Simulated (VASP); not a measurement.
A convergence study with VASP on GaN (space group F-43m): one setting is varied, all else stays as given below, so the limit is that of these other settings.

```yaml
crystal:
  lattice:
    - [0.00000, 2.24870, 2.24870]
    - [2.24870, 0.00000, 2.24870]
    - [2.24870, 2.24870, 0.00000]
  atoms:
    - { symbol: Ga, position: [0.00000, 0.00000, 0.00000] }
    - { symbol: N, position: [0.25000, 0.25000, 0.25000] }
```

Computed with PBE GGA, VASP's PBE PAW potentials (set 64) (plane waves; VASP). The tightest run used: 600 eV cut-off, 9×9×9 Γ-centred mesh, Gaussian smearing of 0.010 eV, potentials Ga_d N.

Problem. The settings run are ENCUT = 200; ENCUT = 240; ENCUT = 280; ENCUT = 340; ENCUT = 400; ENCUT = 480; ENCUT = 600. From which on does the mean ε∞ stay within 0.3  of the tightest run?

Solution. From ENCUT = 280 on: it is off by 0.16 there and by no more than 0.3 in any finer run, while ENCUT = 240 is off by 0.88.
```json
[
 {"setting": "ENCUT = 200", "mean ε∞": "8.98", "highest Γ mode (cm⁻¹)": "540.0", "plane waves": "153", "difference judged ()": "2.96"},
 {"setting": "ENCUT = 240", "mean ε∞": "6.90", "highest Γ mode (cm⁻¹)": "552.1", "plane waves": "199", "difference judged ()": "0.88"},
 {"setting": "ENCUT = 280", "mean ε∞": "6.18", "highest Γ mode (cm⁻¹)": "541.3", "plane waves": "259", "difference judged ()": "0.16"},
 {"setting": "ENCUT = 340", "mean ε∞": "6.06", "highest Γ mode (cm⁻¹)": "539.6", "plane waves": "332", "difference judged ()": "0.04"},
 {"setting": "ENCUT = 400", "mean ε∞": "6.03", "highest Γ mode (cm⁻¹)": "539.8", "plane waves": "432", "difference judged ()": "0.01"},
 {"setting": "ENCUT = 480", "mean ε∞": "6.02", "highest Γ mode (cm⁻¹)": "539.7", "plane waves": "556", "difference judged ()": "0.00"},
 {"setting": "ENCUT = 600", "mean ε∞": "6.02", "highest Γ mode (cm⁻¹)": "539.5", "plane waves": "771", "difference judged ()": "0.00"}
]
```

Left out are rungs that failed or repeat a setting and relaxations that didn't move; long series are thinned to 24 rows.

The structure is a typed GaN crystal (space group no. 216). The cell was not relaxed at this level. The Γ modes are without LO–TO splitting, so the highest one listed is the transverse optical mode; the longitudinal one lies well above it.
